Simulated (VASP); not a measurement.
Computed with PBEsol GGA with spin-orbit coupling, VASP's PBE PAW potentials (set 64) (plane waves; VASP).

A VASP calculation is set up with these files.

KPOINTS:
```
Automatic mesh
0
Gamma
3 3 4
0 0 0
```

POSCAR:
```
BaGe3
1.0
  6.7641250000   0.0000000000   0.0000000000
 -3.3820630000   5.8579040000   0.0000000000
  0.0000000000   0.0000000000   4.9819370000
Ba Ge
2 6
direct
  0.6666670000   0.3333330000   0.2500000000
  0.3333330000   0.6666670000   0.7500000000
  0.8745750000   0.7491500000   0.7500000000
  0.1254250000   0.2508500000   0.2500000000
  0.1254250000   0.8745750000   0.2500000000
  0.8745750000   0.1254250000   0.7500000000
  0.2508500000   0.1254250000   0.7500000000
  0.7491500000   0.8745750000   0.2500000000
```

### INCAR
```
LORBIT = 11
LREAL = F
ENCUT = 300   # plane-wave cut-off (eV)
LCHARG = F
LMAXMIX = 4
LWAVE = F
GGA_COMPAT = F
EDIFF = 1E-6   # SCF stop (eV)
LASPH = T   # aspherical one-centre terms
LNONCOLLINEAR = T
ISMEAR = 0   # Gaussian
PREC = Accurate
NELM = 100
ISIF = 2   # forces and stress, cell fixed
ALGO = Normal
LSORBIT = T
SIGMA = 0.1   # width (eV)
SYSTEM = BaGe3
GGA = PS   # PBEsol
MAGMOM = 0.0 0.0 0.0 0.0 0.0 0.0 0.0 0.0 0.0 0.0 0.0 0.0 0.0 0.0 0.0 0.0 0.0 0.0 0.0 0.0 0.0 0.0 0.0 0.0
```

POTCAR, in this order: Ba_sv Ge_d (PBE.64 set). Program: vasp_ncl.

### Question
What will the output report for the number of irreducible k-points (NKPTS), largest plane-wave count, number of space-group operations, FFT grid (NGX, NGY, NGZ)?

### Answer

- number of irreducible k-points (NKPTS) = 9
- largest plane-wave count = 4720
- number of space-group operations = 24
- FFT grid (NGX, NGY, NGZ) = 40 × 40 × 28

The structure comes from a computed database's BaGe3 entry (P6_3/mmc); how it stands against other phases isn't given here. The cell was not relaxed at this level. The k-mesh is coarse (spacing up to 0.36 per Å, 2π included), so the numbers may not be converged in it. The run is one of a series of settings (GGA_COMPAT = .FALSE., LNONCOLLINEAR = .TRUE., LSORBIT = .TRUE., MAGMOM = 0.0 0.0 0.0 0.0 0.0 0.0 0.0 0.0 0.0 0.0 0.0 0.0 0.0 0.0 0.0 0.0 0.0 0.0 0.0 0.0 0.0 0.0 0.0 0.0, program vasp_ncl against the base run), some of them coarse on purpose.
